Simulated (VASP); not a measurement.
Li₂S (antifluorite), at 0.96 of the tabulated volume:

```yaml
crystal:
  lattice:
    - [0.00000, 2.82135, 2.82135]
    - [2.82135, 0.00000, 2.82135]
    - [2.82135, 2.82135, 0.00000]
  atoms:
    - { symbol: Li, position: [0.25000, 0.25000, 0.25000] }
    - { symbol: Li, position: [0.75000, 0.75000, 0.75000] }
    - { symbol: S, position: [0.00000, 0.00000, 0.00000] }
```

The lowest empty band near X, direction along the valley's axis, from PBE with spin-orbit coupling in VASP (PAW); its two spin partners are averaged. The gap over the points computed is 3.34 eV, and the next band on that side lies 3.81 eV away at the edge.

Run with 520 eV cut-off, 8×8×8 Γ-centred mesh, Gaussian smearing of 0.050 eV, potentials Li_sv S.

```tsv
distance from the edge in k (1/Å)	distance in energy (meV)
0.025	3.8
0.035	7.5
0.050	15.2
0.070	29.8
```

Task: Fit E(1 + αE) = ħ²k²/2m* (ħ²/2m0 = 3.810 eV Å²) and predict the row at 0.095 1/Å.

Result: The rows don't resolve α, so a parabola serves: the electron mass is m* = 0.626 m0, and so 54.9 meV. The run gave 54.7 meV, -0.2 meV from the fit.

Left out are points under 3 meV from the edge, since the levels carry 0.1 meV, and points farther than half the way to the next band.

The compound is Li2S in the antifluorite structure. The cell was not relaxed at this level.
